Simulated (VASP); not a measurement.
All values below come from PBE GGA, VASP's PBE PAW potentials (set 64) (plane waves; VASP 6.6.1).

VASP ran on this input.

### INCAR
```
ALGO=Normal
EDIFF=1E-4
ENCUT=400
GGA=PE
ISIF=2
ISMEAR=0
LASPH=.TRUE.
LCHARG=.FALSE.
LMAXMIX=4
LREAL=.FALSE.
LWAVE=.FALSE.
NELM=100
PREC=Accurate
SIGMA=0.05
SYSTEM=CdI2
```

POSCAR:
```
CdI2
1
    2.1624000000    -3.7453870000     0.0000000000
    2.1624000000     3.7453870000     0.0000000000
    0.0000000000     0.0000000000     6.9972000000
Cd I
1 2
Direct
  0.0000000000   0.0000000000   0.0000000000
  0.3333330000   0.6666670000   0.2490000000
  0.6666670000   0.3333330000   0.7510000000
```

File KPOINTS:
```
Automatic mesh
0
Gamma
5 5 3
0 0 0
```

POTCAR, in this order: Cd I (PBE.64 set). Program: vasp_std.

**Question.** Predict the energy per atom (σ→0).

**Answer.** 
```yaml
energy per atom (σ→0): -1.839 eV/atom
```

### OSZICAR
```
...
DAV:   4    -0.588047725831E+01   -0.11570E+00   -0.11569E+00   667   0.715E+00
DAV:   5    -0.588084151291E+01   -0.36425E-03   -0.36425E-03   493   0.383E-01    0.590E+00
DAV:   6    -0.554467495833E+01    0.33617E+00   -0.75097E-01   435   0.861E+00    0.502E+00
DAV:   7    -0.551715980315E+01    0.27515E-01   -0.22442E-01   469   0.303E+00    0.217E+00
DAV:   8    -0.551705746825E+01    0.10233E-03   -0.26836E-02   453   0.193E+00    0.391E-01
DAV:   9    -0.551697231968E+01    0.85149E-04   -0.30760E-03   497   0.618E-01    0.112E-01
DAV:  10    -0.551698945863E+01   -0.17139E-04   -0.33572E-04   407   0.198E-01
   1 F= -.55169895E+01 E0= -.55169895E+01  d E =-.199694E-11
```

The compound is CdI2 in the 1T layered structure. The cell was not relaxed at this level. The run is one of a series of settings (EDIFF = 1E-4 against the base run), some of them coarse on purpose.
